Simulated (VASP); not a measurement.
GaF:

```
Ga F
1.0
     0.00000    2.57696    2.57696
     2.57696    0.00000    2.57696
     2.57696    2.57696    0.00000
Ga F
1 1
Direct
  0.25000 0.25000 0.25000
  0.00000 0.00000 0.00000
```

The cell was built by a generator and needn't be a form met in nature.

- Program: VASP 6.6.1
- Task: relaxation of cell and atoms
- Functional: PBE
- Potentials or basis: VASP PAW PBE potentials, release 64 (Ga_d, F)
- Cutoff: 600 eV
- k mesh: 9 × 9 × 9
- Occupations: fermi-dirac, width 0.05 eV
- Spin: no spin polarisation

At the start: pressure 14.4 GPa; volume 17.11 Å³/atom.

Problem. How do energy, volume and symmetry change on relaxing?

Solution. Over 6 steps the energy falls by 205.4 meV/atom and the volume is 22.79 Å³/atom (+33.2 %); space group F-43m (No. 216, to 0.05 Å).

The path:
| step | energy change (eV) | largest force (eV/Å) | pressure (GPa) | volume (Å³) |
| --- | --- | --- | --- | --- |
| 1 | 0.0000 | 0.0000 | 14.45 | 34.23 |
| 2 | -0.3871 | 0.0000 | 2.47 | 42.45 |
| 3 | -0.4026 | 0.0000 | -1.19 | 47.74 |
| 4 | -0.4108 | 0.0000 | -0.09 | 45.84 |
| 5 | -0.4109 | 0.0000 | 0.10 | 45.58 |
| 6 | -0.4109 | 0.0000 | 0.06 | 45.58 |

Final structure:
```
CELL_PARAMETERS angstrom
0.00000 2.83526 2.83526
2.83526 0.00000 2.83526
2.83526 2.83526 0.00000
ATOMIC_POSITIONS crystal
Ga 0.25000 0.25000 0.25000
F 0.00000 0.00000 0.00000
```

Caveat: the volume moved by over 15 % at a fixed basis, so the end points are rough.

Timing: the PBE cell relaxation behind this (2 atoms in its input) took 47 s of wall time on one MPI rank of Intel Xeon 6975P-C (Granite Rapids). Launch command: `mpirun -np 1 vasp_std > vasp.out`. The host was shared with other jobs, which can slow a run.
